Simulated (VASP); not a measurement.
VASP ran on this input.

### KPOINTS
```
Automatic mesh
0
Monkhorst-Pack
10 9 5
0 0 0
```

**INCAR**
```
SYSTEM = ZrN
PREC = Accurate
ENCUT = 520
EDIFF = 1E-6
NELM = 100
ALGO = Normal
LREAL = .FALSE.
LASPH = .TRUE.
ISMEAR = 1
SIGMA = 0.1
GGA = PE
LMAXMIX = 4
LWAVE = .FALSE.
LCHARG = .FALSE.
ISIF = 2
```

### POSCAR
```
ZrN
1
    0.0000000000     2.2900000000     2.2900000000
    2.2900000000     0.0000000000     2.2900000000
    2.2900000000     2.2900000000     0.0000000000
Zr N
1 1
Direct
  0.0000000000   0.0000000000   0.0000000000
  0.5000000000   0.5000000000   0.5000000000
```

POTCAR, in this order: Zr_sv N (PBE.64 set). Program: vasp_std.

Task: What happens when VASP runs on this input?

Result: There is a fault: the mesh has unequal divisions along equivalent axes and breaks the lattice's symmetry. The run ends without an error. Against the sound run, the energy per atom (σ→0) drops by 0.005 eV/atom; the pressure falls by 0.07 GPa.

File standard output:
```
 POSCAR found type information on POSCAR ZrN
 POSCAR found :  2 types and       2 ions
 Reading from existing POTCAR
 Reading from existing POTCAR
 LDA part: xc-table for (Slater+PW92), standard interpolation

 -----------------------------------------------------------------------------
|                                                                             |
|           W    W    AA    RRRRR   N    N  II  N    N   GGGG   !!!           |
|           W    W   A  A   R    R  NN   N  II  NN   N  G    G  !!!           |
|           W    W  A    A  R    R  N N  N  II  N N  N  G       !!!           |
|           W WW W  AAAAAA  RRRRR   N  N N  II  N  N N  G  GGG   !            |
|           WW  WW  A    A  R   R   N   NN  II  N   NN  G    G                |
|           W    W  A    A  R    R  N    N  II  N    N   GGGG   !!!           |
|                                                                             |
|     Your reciprocal lattice and k-lattice belong to different lattice       |
|     classes:                                                                |
|                                                                             |
|        The reciprocal lattice is body-centered cubic,                       |
|        whereas your k-lattice is triclinic.                                 |
|                                                                             |
|     Results are often still useful ...                                      |
|                                                                             |
 -----------------------------------------------------------------------------

 POSCAR, INCAR and KPOINTS ok, starting setup
 WAVECAR not read
 entering main loop
       N       E                     dE             d eps       ncg     rms          rms(c)
DAV:   1     0.133092720690E+03    0.13309E+03   -0.96034E+03  5400   0.141E+03
DAV:   2    -0.166552055679E+02   -0.14975E+03   -0.14198E+03  6380   0.373E+02
DAV:   3    -0.235599802791E+02   -0.69048E+01   -0.67982E+01  7496   0.775E+01
DAV:   4    -0.238377780040E+02   -0.27780E+00   -0.27761E+00  7316   0.142E+01
DAV:   5    -0.238433456571E+02   -0.55677E-02   -0.55672E-02  7400   0.177E+00    0.223E+01
DAV:   6    -0.204629359985E+02    0.33804E+01   -0.17623E+01  6540   0.338E+01    0.930E+00
DAV:   7    -0.203951129289E+02    0.67823E-01   -0.11702E+00  7176   0.865E+00    0.643E+00
DAV:   8    -0.203818354029E+02    0.13278E-01   -0.22363E-01  6304   0.429E+00    0.108E+00
DAV:   9    -0.203742064535E+02    0.76289E-02   -0.63637E-02  7056   0.163E+00    0.444E-01
DAV:  10    -0.203738944049E+02    0.31205E-03   -0.45089E-03  6196   0.755E-01    0.224E-01
DAV:  11    -0.203738763955E+02    0.18009E-04   -0.34676E-04  6176   0.211E-01    0.361E-02
DAV:  12    -0.203738725662E+02    0.38293E-05   -0.70694E-06  7332   0.273E-02    0.668E-03
DAV:  13    -0.203738726859E+02   -0.11966E-06   -0.39114E-07  3584   0.662E-03
   1 F= -.20373873E+02 E0= -.20373945E+02  d E =0.216754E-03
```

**OUTCAR**
```
------------------------ aborting loop because EDIFF is reached ----------------------------------------
  FORCE on cell =-STRESS in cart. coord.  units (eV):
  Direction    XX          YY          ZZ          XY          YZ          ZX
  --------------------------------------------------------------------------------------
  Total        0.3967643      0.3967643      0.3967643     -0.0000000      0.0000000      0.0000000
  in kB       26.4671234     26.4671234     26.4671234     -0.0000000      0.0000000      0.0000000
  external PRESSURE =      26.4671234 kB  Pullay stress =       0.0000000 kB
  volume of cell :       24.02
      direct lattice vectors                 reciprocal lattice vectors
     0.000000000  2.290000000  2.290000000    -0.218340611  0.218340611  0.218340611
     2.290000000  0.000000000  2.290000000     0.218340611 -0.218340611  0.218340611
     2.290000000  2.290000000  0.000000000     0.218340611  0.218340611 -0.218340611
  FREE ENERGIE OF THE ION-ELECTRON SYSTEM (eV)
  ---------------------------------------------------
  free  energy   TOTEN  =       -20.3738726859 eV

  energy  without entropy=      -20.3740894396  energy(sigma->0) =      -20.37394494
```
(Selected blocks of OUTCAR.)

To mend it, correct KPOINTS.
File KPOINTS:
```
Automatic mesh
0
Gamma
10 10 10
0 0 0
```
The mended run (PBE GGA, plane waves, VASP's PBE PAW potentials (set 64)) converges, and its OSZICAR ends with
```
   1 F= -.20364011E+02 E0= -.20363681E+02  d E =-.988252E-03
```

The compound is ZrN in the rock salt structure. The cell was not relaxed at this level. The electron count is odd and the run is not spin-polarised, which forces a metal.
